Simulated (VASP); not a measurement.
VASP runs on Lu (hcp) share one base input (PBE GGA, plane waves, VASP's PBE PAW potentials (set 64)) and change the settings named in each case.

### POSCAR
```
Lu
1
    1.7500000000    -3.0310890000     0.0000000000
    1.7500000000     3.0310890000     0.0000000000
    0.0000000000     0.0000000000     5.5500000000
Lu
2
Direct
  0.3333330000   0.6666670000   0.2500000000
  0.6666670000   0.3333330000   0.7500000000
```

### INCAR
```
PREC  =  Accurate
GGA  =  PE
LWAVE  =  .FALSE.
ISMEAR  =  1   # Methfessel-Paxton
EDIFF  =  1E-7   # SCF stop (eV)
LMAXMIX  =  6   # l cut-off of mixed one-centre charges
SYSTEM  =  Lu
LASPH  =  .TRUE.   # aspherical one-centre terms
ISIF  =  2
SIGMA  =  0.1   # width (eV)
NELM  =  100
LCHARG  =  .FALSE.
ENCUT  =  550   # plane-wave cut-off (eV)
LREAL  =  .FALSE.
ALGO  =  Normal   # blocked Davidson
```

KPOINTS:
```
Automatic mesh
0
Gamma
10 10 6
0 0 0
```

POTCAR, in this order: Lu_3 (PBE.64 set). Program: vasp_std.

| change | E (eV/atom) | P (GPa) | electronic steps |
|---|---|---|---|
| base run | -4.4529 | -0.17 | 13 |
| NBANDS = 10, NEDOS = 601 | -4.4529 | -0.17 | 24 |
| NBANDS = 11, NEDOS = 601 | -4.4529 | -0.17 | 24 |
| NBANDS = 13, NEDOS = 601 | -4.4529 | -0.17 | 13 |
| NBANDS = 17, NEDOS = 601 (not converged) | -57838.2506 | -51156.89 | 100 |
| NBANDS = 25, NEDOS = 601 | -4.4529 | -0.17 | 13 |
| NBANDS = 41, NEDOS = 601 | -4.4529 | -0.17 | 13 |
| NBANDS = 73, NEDOS = 601 | -4.4529 | -0.17 | 13 |
| NBANDS = 137, NEDOS = 601 | -4.4529 | -0.17 | 12 |

The compound is Lu in the hcp structure. The cell was not relaxed at this level.
